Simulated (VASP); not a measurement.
All values below come from LDA (Ceperley-Alder, Perdew-Zunger), VASP's LDA PAW potentials (set 64) (plane waves; VASP).

Input for VASP

POSCAR:
```
PbF2
1.0
  0.0000000000   2.8569237533   2.8569237533
  2.8569237533   0.0000000000   2.8569237533
  2.8569237533   2.8569237533   0.0000000000
Pb F
1 2
Cart
  0.0000000000   0.0000000000   0.0000000000
  1.4284618766   1.4284618766   1.4284618766
  4.2853856299   4.2853856299   4.2853856299
```

**INCAR**
```
LCHARG = .False.
EDIFF = 1E-6   # SCF stop (eV)
ENCUT = 620   # plane-wave cut-off (eV)
LASPH = .True.
PREC = Accurate
NELM = 100
NSW = 40
EDIFFG = -0.02
ISIF = 3
IBRION = 2
ISMEAR = 0   # Gaussian
LREAL = .False.   # projection in real space or not
SIGMA = 0.05   # width (eV)
LMAXMIX = 4   # l cut-off of mixed one-centre charges
LWAVE = .False.
ALGO = Normal   # blocked Davidson
PSTRESS = 100
SYSTEM = PbF2
```

**KPOINTS**
```
Automatic mesh
0
Gamma
7 7 7
0 0 0
```

POTCAR, in this order: Pb_d F (LDA.64 set). Program: vasp_std.

Energy and stress use the plane-wave basis of the starting cell.

Task: What does the run give for the energy per atom (σ→0), volume per atom?

Result: 
* **energy per atom (σ→0)**: -5.277 eV/atom
* **volume per atom**: 14.93 Å³/atom

OSZICAR:
```
...
DAV:   2    -0.158570650346E+02    0.25985E+00   -0.10954E+00   756   0.117E+01    0.807E-01
DAV:   3    -0.158346102109E+02    0.22455E-01   -0.59820E-02   858   0.482E+00    0.316E-01
DAV:   4    -0.158316517834E+02    0.29584E-02   -0.17399E-02   806   0.224E+00    0.115E-01
DAV:   5    -0.158317372715E+02   -0.85488E-04   -0.24660E-03   816   0.707E-01    0.636E-02
DAV:   6    -0.158316058989E+02    0.13137E-03   -0.51550E-04   920   0.364E-01    0.186E-02
DAV:   7    -0.158316005548E+02    0.53441E-05   -0.53147E-05   764   0.852E-02    0.381E-03
DAV:   8    -0.158316004948E+02    0.60016E-07   -0.32139E-06   766   0.225E-02
   3 F= -.13036100E+02 E0= -.13036100E+02  d E =-.298002E-01
```

The compound is PbF2 in the fluorite structure, the β form. This run relaxes it under an external pressure of 10 GPa. F and E0 in the OSZICAR's last line therefore include the pressure–volume term (they are enthalpies), while the energy per atom above leaves it out. Symmetry was kept, so distortions that lower it aren't found.
